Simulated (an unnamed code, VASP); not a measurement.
# Zr8C7N (random rock-salt alloy of ZrC and ZrN) in two plane-wave programs, part 3 of 3

Aim: how closely do two programs agree when they are given the same cell, functional and k mesh? Of the first pair: The structure shown is the start of the unnamed-code relaxation below; VASP solves that cell, so the two are compared at the walk's first step.

VASP 6.6.1 and the unnamed code.

So far. Step 3 (VASP: single point, PBE, start cell, pair 1): The run ends at a pressure of 2.19 GPa, with forces up to 1.1 eV/Å. Step 6 (VASP: single point, PBE, relaxed atoms in a fixed cell …): The run ends at a pressure of 1.96 GPa, with forces up to 0.033 eV/Å.

**9. VASP: single point, PBE, pair 3**

Level of this step: PBE; plane waves and PAW (Zr_sv, N, C) (VASP).

The same cell, functional, mesh and smearing now go to VASP, with its own data sets.

File INCAR:

```
SYSTEM = Zr8C7N
PREC = Accurate
ENCUT = 600
EDIFF = 1E-06
NELM = 120
ISMEAR = 0
SIGMA = 0.05
LREAL = Auto
ALGO = Normal
GGA = PE
NBANDS = 304
LASPH = .TRUE.
LORBIT = 11
LWAVE = .FALSE.
LCHARG = .FALSE.
ISIF = 2
GGA_COMPAT = .FALSE.
KPAR = 8
```

File POSCAR:

```
Zr8C7N
1.0
    9.2392200000      0.0000000000      0.0000000000
    0.0000000000      9.2392200000      0.0000000000
    0.0000000000      0.0000000000      9.2392200000
Zr N C
32 4 28
Direct
    0.0001130000      0.0008300000      0.9998800000
    0.0005970000      0.2502700000      0.2503260000
    0.2509940000      0.0006640000      0.2505880000
    0.2502820000      0.2500940000      0.0003770000
    0.0004610000      0.0001540000      0.5003270000
    0.0003560000      0.2503660000      0.7499820000
    0.2503520000      0.0004460000      0.7495650000
    0.2505410000      0.2501390000      0.4999500000
    0.0003500000      0.5000600000      0.0001040000
    0.0000040000      0.7497650000      0.2506710000
    0.2507640000      0.4999540000      0.2504320000
    0.2511550000      0.7492760000      0.9995730000
    0.0004410000      0.5000090000      0.5003780000
    0.0003120000      0.7499870000      0.7500510000
    0.2508170000      0.4999420000      0.7501070000
    0.2504110000      0.7499260000      0.5000250000
    0.5011860000      0.0002890000      0.0003570000
    0.5008090000      0.2501990000      0.2504080000
    0.7504530000      0.0003530000      0.2504380000
    0.7508230000      0.2503800000      0.0004300000
    0.5007310000      0.0003650000      0.5003220000
    0.5008560000      0.2503810000      0.7499370000
    0.7504510000      0.0006140000      0.7500380000
    0.7507840000      0.2504030000      0.5000660000
    0.5007020000      0.4998250000      0.0000150000
    0.5006790000      0.7498120000      0.2503710000
    0.7504880000      0.5000450000      0.2505480000
    0.7507830000      0.7499970000      0.0004490000
    0.5008410000      0.4998860000      0.5004550000
    0.5008560000      0.7498030000      0.7498980000
    0.7503430000      0.5000180000      0.7501180000
    0.7506690000      0.7499640000      0.5001250000
    0.2505800000      0.9986510000      0.0001850000
    0.2500480000      0.7505900000      0.2487030000
    0.0019600000      0.7509750000      0.0008420000
    0.4999570000      0.0002030000      0.7510210000
    0.2505840000      0.2491900000      0.2495370000
    0.0018470000      0.9987570000      0.2489460000
    0.0013770000      0.2496300000      0.0001630000
    0.2510720000      0.9995450000      0.5001560000
    0.2511020000      0.2489970000      0.7507190000
    0.0012720000      0.9994980000      0.7516270000
    0.0007310000      0.2501960000      0.5002280000
    0.2501470000      0.5015080000      0.0006800000
    0.0014030000      0.5013550000      0.2495590000
    0.2506790000      0.5008690000      0.4995920000
    0.2507060000      0.7514790000      0.7515510000
    0.0007720000      0.5009770000      0.7508160000
    0.0013160000      0.7503690000      0.4996730000
    0.7505200000      0.9994840000      0.9996150000
    0.7505810000      0.2500130000      0.2501550000
    0.4991550000      0.9993310000      0.2495020000
    0.5000820000      0.2490290000      0.9996870000
    0.7501070000      0.0001460000      0.5006490000
    0.7500320000      0.2494510000      0.7501540000
    0.5005860000      0.2496190000      0.5007640000
    0.7512000000      0.5005840000      0.0001530000
    0.7512420000      0.7502310000      0.2493710000
    0.5000440000      0.5006110000      0.2500440000
    0.4992660000      0.7514810000      0.0002290000
    0.7505950000      0.5002330000      0.5000050000
    0.7505730000      0.7507960000      0.7507090000
    0.5006770000      0.5003010000      0.7501520000
    0.5001760000      0.7509550000      0.5002140000
```

File KPOINTS:

```
Automatic mesh
0
Gamma
2 2 2
0 0 0
```

The projector-augmented-wave data sets are Zr_sv, N and C (PBE family, release 64).

Launch:

```bash
$ mpirun -np 8 vasp_std
```

The log of the run:

```text
[... set-up lines as in an earlier step ...]
 entering main loop
       N       E                     dE             d eps       ncg     rms          rms(c)
DAV:   1     0.593729180022E+04    0.59373E+04   -0.29581E+05  4864   0.193E+03
DAV:   2    -0.339318401734E+02   -0.59712E+04   -0.57612E+04  5408   0.547E+02
DAV:   3    -0.685981702239E+03   -0.65205E+03   -0.63663E+03  6976   0.147E+02
DAV:   4    -0.736523632668E+03   -0.50542E+02   -0.50429E+02  7048   0.342E+01
[...]
DAV:  15    -0.627228780058E+03    0.31676E-05   -0.16538E-06  3256   0.346E-03    0.481E-03
DAV:  16    -0.627228777814E+03    0.22441E-05   -0.67965E-07  3032   0.184E-03    0.183E-03
DAV:  17    -0.627228777422E+03    0.39174E-06   -0.30215E-07  3016   0.125E-03
   1 F= -.62722878E+03 E0= -.62722408E+03  d E =-.939139E-02
```

Parts of OUTCAR (step 9):

```text
  Total       60.6858983     59.9529955     60.6176486     -0.0054422      0.0196856      0.0270546
  in kB      123.2799478    121.7910974    123.1413025     -0.0110554      0.0399902      0.0549600
  external PRESSURE =     122.7374492 kB  Pullay stress =       0.0000000 kB

 POSITION                                       TOTAL-FORCE (eV/Angst)
 -----------------------------------------------------------------------------------
      0.00104      0.00767      9.23811         0.057685     -0.065902      0.002908
      0.00552      2.31230      2.31282        -0.008547      0.015362      0.003752
      2.31899      0.00613      2.31524        -0.020426     -0.065529     -0.059115
      2.31241      2.31067      0.00348         0.016159     -0.045598      0.011212
      0.00426      0.00142      4.62263        -0.003120      0.019963      0.013402
      0.00329      2.31319      6.92925        -0.002761     -0.001601      0.004156
      2.31306      0.00412      6.92540         0.063753     -0.010107      0.080273
      2.31480      2.31109      4.61915        -0.006250      0.031445     -0.000515
      0.00323      4.62016      0.00096         0.020718      0.055241     -0.012314
      0.00004      6.92724      2.31600         0.070200      0.004890     -0.047700
      2.31686      4.61918      2.31380         0.010702      0.056098     -0.010809
      2.32048      6.92273      9.23527        -0.062192      0.062100      0.070402
      0.00407      4.61969      4.62310        -0.004171      0.012530      0.004065
      0.00288      6.92929      6.92989         0.019016      0.005627      0.048427
[...]
-----------------------------------------------------------------------------------
    total drift:                                0.098548      0.024725      0.042433

  FREE ENERGIE OF THE ION-ELECTRON SYSTEM (eV)
  ---------------------------------------------------
  free  energy   TOTEN  =      -627.2287774218 eV

  energy  without entropy=     -627.2193860349  energy(sigma->0) =     -627.22408173

[... 1 further part left out ...]
```

The run ends at a pressure of 12.27 GPa, with forces up to 0.11 eV/Å.

**10. Side by side**

What differs besides the data sets and the points named for the pairs above, as far as they apply: the unnamed code takes its cutoff from its data sets, VASP runs at 600 eV. Total energies have different zeros and are not compared.

Compared:

| quantity | unnamed code | VASP | difference |
| --- | --- | --- | --- |
| pressure (GPa) | 12.20 | 12.27 | -0.07 |

Forces on 7 of the 64 atoms, those with the largest forces and the largest differences (eV/Å; atoms numbered as in POSCAR):

| atom | unnamed code x, y, z | VASP x, y, z |
| --- | --- | --- |
| Zr1 | 0.061, -0.071, 0.004 | 0.058, -0.066, 0.003 |
| Zr3 | -0.019, -0.067, -0.059 | -0.020, -0.066, -0.059 |
| Zr7 | 0.065, -0.013, 0.085 | 0.064, -0.010, 0.080 |
| Zr10 | 0.073, 0.008, -0.053 | 0.070, 0.005, -0.048 |
| Zr12 | -0.062, 0.064, 0.070 | -0.062, 0.062, 0.070 |
| Zr17 | -0.075, 0.010, -0.056 | -0.073, 0.010, -0.056 |
| Zr30 | 0.005, 0.067, 0.011 | 0.007, 0.065, 0.011 |

The forces differ by 1.6 meV/Å r.m.s., which is 6.0 % of the r.m.s. force of 0.026 eV/Å (both taken over all components).

**11. Results**

```
r.m.s. force difference (single point, PBE, start cell, pair 1)                    : 0.95 % of the r.m.s. force
r.m.s. force difference (single point, PBE, relaxed atoms in a fixed cell, pair 2) : 2.5 meV/Å
difference in pressure (single point, PBE, pair 3)                                 : -0.073 GPa
```

In words: The r.m.s. force difference is 0.95 % of the r.m.s. force (single point, PBE, start cell, pair 1), within the 3 % picked in this series as the mark of a large difference. How closely two codes agree says nothing of how well the functional describes the real material.

[Lines on the potential files, build, host, timing and source positions are cut from VASP's logs without a mark.]

[Logs are printed without paths, hosts, clocks, repeated set-up lines and the standing remarks that a program may print on its own settings, such as how far it seeks lower states.]

[Hosts, paths, dates, database ids (printed as entryN), source tags and the programs' standing remarks are cut or masked in the printed files.]

[VASP runs that did not converge can be left out without a line of their own.]
